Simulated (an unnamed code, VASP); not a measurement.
# PtS2: VASP beside the unnamed code, part 3 of 3

One calculation is typed for both programs; each brings its own data sets. How far apart do they land? The cell is taken from a series of runs on this material, whose earlier steps may have relaxed, scaled, displaced or heated it; both programs get it as it stands.

VASP 6.6.1 and the unnamed code.

So far: The structure; the unnamed code: zone-centre phonons, PBE, pair 1; VASP: zone-centre phonons, PBE, pair 1; Differences.

## Step 5: unnamed code: zone-centre phonons, PBE, pair 2

Level of this step: the unnamed code beside VASP: Kohn-Sham DFT, plane waves, PBE (unnamed code).

Second derivatives magnify differences that forces hide, and they need a tight electronic threshold.

The cell is taken from a series of runs on this material, whose earlier steps may have relaxed, scaled, displaced or heated it; both programs get it as it stands.

File input.yaml:

```yaml
crystal:
  lattice:
    - [3.5200912597, 0.0, 0.0]
    - [-1.7600456299, 3.0183054005, 0.0]
    - [0.0, 0.0, 30.0]
  atoms:
    - { symbol: Pt, position: [0.3174968348, 0.6349936696, 0.3333333333] }
    - { symbol: S, position: [0.6745849159, 0.3491698319, 0.3793099403] }
    - { symbol: S, position: [0.6745849159, 0.3491698319, 0.2873567264] }
  periodic: [true, true, false]
kpoints:
  mp_grid: { grid: [15, 15, 1] }
hamiltonian:
  xc: pbe
  pseudopotentials: { kind: paw, paw: { folder: soft_1 } }
scf:
  occupations: { method: methfessel_paxton, width: 0.2 }
output:
  eigenvalues: true
phonons:
  method: dfpt
```

The run is started by

```console
dft run input.yaml --threads 4 --pin off --max-ram 16384MiB --backend cpu --events-out ev --progress --plain --runs-dir out
```

Numbers of over 12 decimals in the logs are rounded to 6 here.

Output:

```text
zone centre: on kpoints.mp_grid the ground state, and the responses unless they are solved on pairs of k-points, stand on 64 of the mesh's 225 k-points, reduced under 2 symmetry operations, with k and −k counted as one. Each operation leaves every solved displacement unchanged or reverses it
[...]
Crystal: 3 atoms, lattice volume = 318.741 Å³
[...]
k-point 2: bands = [... 11 lower, -7.6678, -6.5507, -5.6029, -5.1119, -4.8836, -4.1484, -1.1999, -0.1629]
  k-point 63: bands = [... 11 lower, -8.8550, -7.6476, -7.5343, -5.8807, -5.0462, -3.5560, -0.3252, 1.4674]
[...]
ASR residual: 2.433e-5 → 0.000e0 eV/Å²; symmetrization residual: 5.708e-6 eV/Å²
  ASR residual per site (eV/Å²): 2.43e-5 2.15e-5 2.15e-5
  Γ frequencies (cm⁻¹): -95.35 0.00 0.00 0.00 119.72 141.21 163.93 165.98 307.46
[...]
[key lines of the parts left out:]
SCF converged after 12 iterations
Free energy (F): -14328.156953 eV
Fermi energy:    -5.248920 eV
```

Elapsed: 98 s, on 4 threads of Arm Neoverse V1, shared host; peak memory 1.5 GiB.

## Step 6: VASP: zone-centre phonons, PBE, pair 2

The same cell, functional, mesh and smearing now go to VASP, with its own data sets.

File INCAR:

```
SYSTEM = PtS2
PREC = Accurate
ENCUT = 500
EDIFF = 1E-08
NELM = 120
ISMEAR = 1
SIGMA = 0.2
LREAL = .FALSE.
ALGO = Normal
GGA = PE
NBANDS = 17
LASPH = .TRUE.
LORBIT = 11
LWAVE = .FALSE.
LCHARG = .FALSE.
ISIF = 2
IBRION = 8
GGA_COMPAT = .FALSE.
NELMDL = -8
KPAR = 2
```

File POSCAR:

```
PtS2
1.0
    3.5200912597      0.0000000000      0.0000000000
   -1.7600456299      3.0183054005      0.0000000000
    0.0000000000      0.0000000000     30.0000000000
Pt S
1 2
Direct
    0.3174968348      0.6349936696      0.3333333333
    0.6745849160      0.3491698319      0.3793099403
    0.6745849160      0.3491698319      0.2873567264
```

File KPOINTS:

```
Automatic mesh
0
Gamma
15 15 1
0 0 0
```

Potentials, in the order of the species: Pt and S (PBE family, release 64).

The run is started by

```console
mpirun -np 2 vasp_std
```

Output:

```text
[... set-up lines as in an earlier step ...]
 entering main loop
       N       E                     dE             d eps       ncg     rms          rms(c)
DAV:   1     0.173740050334E+03    0.17374E+03   -0.69026E+03  2176   0.888E+02
DAV:   2     0.502953471258E+01   -0.16871E+03   -0.16156E+03  3711   0.163E+02
DAV:   3    -0.143522278772E+02   -0.19382E+02   -0.19163E+02  2677   0.700E+01
DAV:   4    -0.147399344439E+02   -0.38771E+00   -0.38601E+00  3030   0.118E+01
[...]
DAV:  28    -0.136687364835E+02   -0.37408E-07    0.69875E-11  2405   0.484E-05    0.264E-05
DAV:  29    -0.136687365239E+02   -0.40489E-07   -0.70605E-11  2224   0.409E-05    0.250E-05
DAV:  30    -0.136687365331E+02   -0.91773E-08    0.20515E-10  2306   0.221E-05
   1 F= -.13668737E+02 E0= -.13668219E+02  d E =-.155150E-02
 Linear response reoptimize wavefunctions to high precision
DAV:   1    -0.136687365401E+02   -0.70097E-08    0.19479E-10  2015   0.173E-05
DAV:   2    -0.136687365401E+02    0.37289E-10    0.23118E-10  2235   0.371E-06
 Linear response DOF=           6
 Linear response progress:
[...]
RMM:  20    -0.962711637028E-01   -0.79580E-09    0.18270E-07  4085   0.617E-05    0.292E-07
RMM:  21    -0.962711642741E-01   -0.57132E-09    0.17010E-07  4050   0.592E-05    0.210E-07
RMM:  22    -0.962711633206E-01    0.95355E-09    0.18052E-07  3792   0.587E-05    0.976E-08
 first order change of Fermi-energy  -0.51453E+00
 force on displaced ion       2 direction 2 :   0.000  -1.034   1.277
 Linear response progress:
  Degree of freedom:   6/  6
       N       E                     dE             d eps       ncg     rms          rms(c)
RMM:   1    -0.144514474069E+00   -0.14451E+00    0.14228E-03  5011   0.197E+00
RMM:   2    -0.142790700168E+00    0.17238E-02   -0.26075E-03  3608   0.324E-01    0.316E-01
RMM:   3    -0.143207536880E+00   -0.41684E-03   -0.15292E-03  3920   0.169E-01    0.230E-01
RMM:   4    -0.142742586919E+00    0.46495E-03   -0.18438E-03  4008   0.174E-01    0.183E-01
[...]
RMM:  21    -0.142239207575E+00   -0.11518E-08    0.17168E-07  4042   0.483E-05    0.279E-07
RMM:  22    -0.142239207315E+00    0.25979E-09    0.16171E-07  3996   0.480E-05    0.121E-07
RMM:  23    -0.142239207315E+00   -0.77625E-13    0.16506E-07  3717   0.476E-05    0.755E-08
 first order change of Fermi-energy  -0.91079E+00
 force on displaced ion       2 direction 3 :  -0.000   1.226  -6.020
 Linear response finished
```

Hardware: 2 MPI ranks of Intel Xeon 6975P-C (Granite Rapids), shared host.

Parts of OUTCAR (step 6):

```text
  Total        0.1085794     -0.2360569     -0.1506195      0.0000000      0.0000000      0.0000000
  in kB        0.5457827     -1.1865576     -0.7571003      0.0000000      0.0000000      0.0000000
  external PRESSURE =      -0.4659584 kB  Pullay stress =       0.0000000 kB

 POSITION                                       TOTAL-FORCE (eV/Angst)
 -----------------------------------------------------------------------------------
     -0.00000      1.91660     10.00000         0.000000     -0.014280      0.000000
      1.76005      1.05390     11.37930        -0.000000      0.007140     -0.044606
      1.76005      1.05390      8.62070        -0.000000      0.007140      0.044606
 -----------------------------------------------------------------------------------
    total drift:                               -0.000000      0.000319      0.000011

[... 2 further parts left out ...]
```

## Step 7: Side by side

What differs besides the data sets and the points named for the pairs above, as far as they apply: the data sets hold 30 valence electrons in the unnamed code (on its PAW soft_1 files) and 22 in VASP. Total energies have different zeros and are not compared.

Both answers:

| quantity | unnamed code | VASP | difference |
| --- | --- | --- | --- |
| optical mode 1 (imaginary, printed as negative) (cm⁻¹) | -95.3 | -92.6 | -2.7 |
| optical mode 2 (cm⁻¹) | 119.7 | 119.0 | +0.61 % |
| optical mode 3 (cm⁻¹) | 141.2 | 140.8 | +0.29 % |
| optical mode 4 (cm⁻¹) | 163.9 | 164.8 | -0.51 % |
| optical mode 5 (cm⁻¹) | 166.0 | 167.5 | -0.89 % |
| optical mode 6 (cm⁻¹) | 307.5 | 305.9 | +0.51 % |

Modes are paired by rising frequency, not by their patterns, so a pair may set unlike modes beside each other; they are those without the splitting of longitudinal modes. Where the cell holds vacuum, a pressure given here is an average over it and none of the material.

## Step 8: Results

- r.m.s. difference of the optical zone-centre modes, each program's sorted by frequency (zone-centre phonons, PBE, pair 1): 2.8 cm⁻¹
- difference in optical mode 3 (zone-centre phonons, PBE, pair 1): +0.7 %
- r.m.s. difference of the optical zone-centre modes, each program's sorted by frequency (zone-centre phonons, PBE, pair 2): 1.5 cm⁻¹
- difference in optical mode 5 (zone-centre phonons, PBE, pair 2): -0.9 %

What this shows: The r.m.s. difference of the optical zone-centre modes, each program's sorted by frequency is 2.8 cm⁻¹ (zone-centre phonons, PBE, pair 1). The data sets hold unlike numbers of valence electrons (30 in the unnamed code and 22 in VASP), so part of the differences may come from the potentials. Among the rows given in per cent, the largest difference of the zone-centre phonons, PBE, pair 1 pair is in optical mode 3, +0.7 %. Among the rows given in per cent, the largest difference of the zone-centre phonons, PBE, pair 2 pair is in optical mode 5, -0.9 %. How closely two codes agree says nothing of how well the functional describes the real material.

[Lines on the potential files, build, host, timing and source positions are cut from VASP's logs without a mark.]

[Logs are printed without paths, hosts, clocks, repeated set-up lines and the standing remarks that a program may print on its own settings, such as how far it seeks lower states.]

[Hosts, paths, dates, database ids (printed as entryN), source tags and the programs' standing remarks are cut or masked in the printed files.]

[VASP runs that did not converge can be left out without a line of their own.]
